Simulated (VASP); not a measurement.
Method: PBE GGA with spin-orbit coupling, VASP's PBE PAW potentials (set 64) (plane waves; VASP).

A VASP calculation is set up with these files.

**POSCAR**
```
Sb
1.0
  2.1635670000   1.2491360000   3.8061350000
 -2.1635670000   1.2491360000   3.8061350000
  0.0000000000  -2.4982720000   3.8061350000
Sb
2
Direct
  0.2682600000   0.2682600000   0.2682600000
  0.7317400000   0.7317400000   0.7317400000
```

### INCAR
```
LCHARG = .FALSE.
ALGO = Normal   ! blocked Davidson
ENCUT = 300
SIGMA = 0.136   ! width (eV)
MAGMOM = 0.0 0.0 0.0 0.0 0.0 0.0
ISMEAR = -1
NELM = 100   ! most electronic steps
SYSTEM = Sb
LASPH = .TRUE.   ! aspherical one-centre terms
LWAVE = .FALSE.
LSORBIT = .TRUE.
GGA = PE
LNONCOLLINEAR = .TRUE.
LORBIT = 11   ! lm-projected
GGA_COMPAT = .FALSE.
EDIFF = 1E-6   ! SCF stop (eV)
LREAL = .FALSE.
LMAXMIX = 4   ! l cut-off of mixed one-centre charges
PREC = Accurate
ISIF = 2
```

KPOINTS:
```
Automatic
0
G
 8 8 8
0 0 0
```

POTCAR, in this order: Sb (PBE.64 set). Program: vasp_ncl.

Output

File OSZICAR:
```
       N       E                     dE             d eps       ncg     rms          rms(c)
DAV:   1     0.292284376197E+02    0.29228E+02   -0.24943E+03  2340   0.563E+02
DAV:   2    -0.649631174828E+01   -0.35725E+02   -0.34389E+02  3182   0.121E+02
DAV:   3    -0.839313460096E+01   -0.18968E+01   -0.18805E+01  2884   0.302E+01
DAV:   4    -0.841100711281E+01   -0.17873E-01   -0.17849E-01  2644   0.351E+00
DAV:   5    -0.841126731934E+01   -0.26021E-03   -0.26020E-03  2668   0.442E-01    0.350E+00
DAV:   6    -0.840876993014E+01    0.24974E-02   -0.28871E-03  2558   0.454E-01    0.212E+00
DAV:   7    -0.840758581701E+01    0.11841E-02   -0.24027E-03  2536   0.401E-01    0.126E+00
DAV:   8    -0.840776319881E+01   -0.17738E-03   -0.13694E-03  2472   0.305E-01    0.569E-02
DAV:   9    -0.840784490934E+01   -0.81711E-04   -0.96161E-05  2474   0.708E-02    0.144E-02
DAV:  10    -0.840786029183E+01   -0.15382E-04   -0.23189E-05  2530   0.363E-02    0.593E-03
DAV:  11    -0.840786035807E+01   -0.66246E-07   -0.17576E-06  2670   0.101E-02
   1 F= -.84078604E+01 E0= -.83974515E+01  d E =-.208176E-01  mag=    -0.0000    -0.0000     0.0000
```

File OUTCAR:
```
------------------------ aborting loop because EDIFF is reached ----------------------------------------
  FORCE on cell =-STRESS in cart. coord.  units (eV):
  Direction    XX          YY          ZZ          XY          YZ          ZX
  --------------------------------------------------------------------------------------
  Total        0.8989555      0.8989556      0.7519885      0.0000000     -0.0000000      0.0000000
  in kB       23.3363692     23.3363696     19.5211902      0.0000000     -0.0000000      0.0000000
  external PRESSURE =      22.0646430 kB  Pullay stress =       0.0000000 kB
  volume of cell :       61.72
      direct lattice vectors                 reciprocal lattice vectors
     2.163567000  1.249136000  3.806135000     0.231099846  0.133425557  0.087577906
    -2.163567000  1.249136000  3.806135000    -0.231099846  0.133425557  0.087577906
     0.000000000 -2.498272000  3.806135000     0.000000000 -0.266851114  0.087577906
 POSITION                                       TOTAL-FORCE (eV/Angst)
 -----------------------------------------------------------------------------------
      0.00000      0.00000      3.06310         0.000000     -0.000000     -0.321442
      0.00000      0.00000      8.35530         0.000000      0.000000      0.321442
 -----------------------------------------------------------------------------------
    total drift:                                0.000000      0.000000     -0.000000
  FREE ENERGIE OF THE ION-ELECTRON SYSTEM (eV)
  ---------------------------------------------------
  free  energy   TOTEN  =        -8.4078603581 eV

  energy  without entropy=       -8.3870427205  energy(sigma->0) =       -8.39745154

 total charge

# of ion       s       p       d       tot
------------------------------------------
    1        1.215   1.151   0.034   2.400
    2        1.215   1.151   0.034   2.400
--------------------------------------------------
tot          2.429   2.303   0.069   4.801

 magnetization (x)

# of ion       s       p       d       tot
------------------------------------------
    1       -0.000   0.000  -0.000  -0.000
    2       -0.000   0.000  -0.000  -0.000
--------------------------------------------------
tot         -0.000   0.000  -0.000  -0.000

 magnetization (y)

# of ion       s       p       d       tot
------------------------------------------
    1        0.000   0.000   0.000   0.000
    2        0.000   0.000   0.000   0.000
--------------------------------------------------
tot          0.000   0.000   0.000   0.000

 magnetization (z)

# of ion       s       p       d       tot
------------------------------------------
    1        0.000   0.000   0.000   0.000
    2        0.000   0.000   0.000   0.000
--------------------------------------------------
tot          0.000   0.000   0.000   0.000

 Ion:    1  E_soc:     -0.1361993

 Ion:    2  E_soc:     -0.1361993
```
(Selected blocks of OUTCAR.)

The structure comes from a computed database's Sb entry; how it stands against other phases isn't given here. The cell was not relaxed at this level. The run is one of a series of settings (GGA_COMPAT = .FALSE., LNONCOLLINEAR = .TRUE., LSORBIT = .TRUE., MAGMOM = 0.0 0.0 0.0 0.0 0.0 0.0, program vasp_ncl against the base run), some of them coarse on purpose.
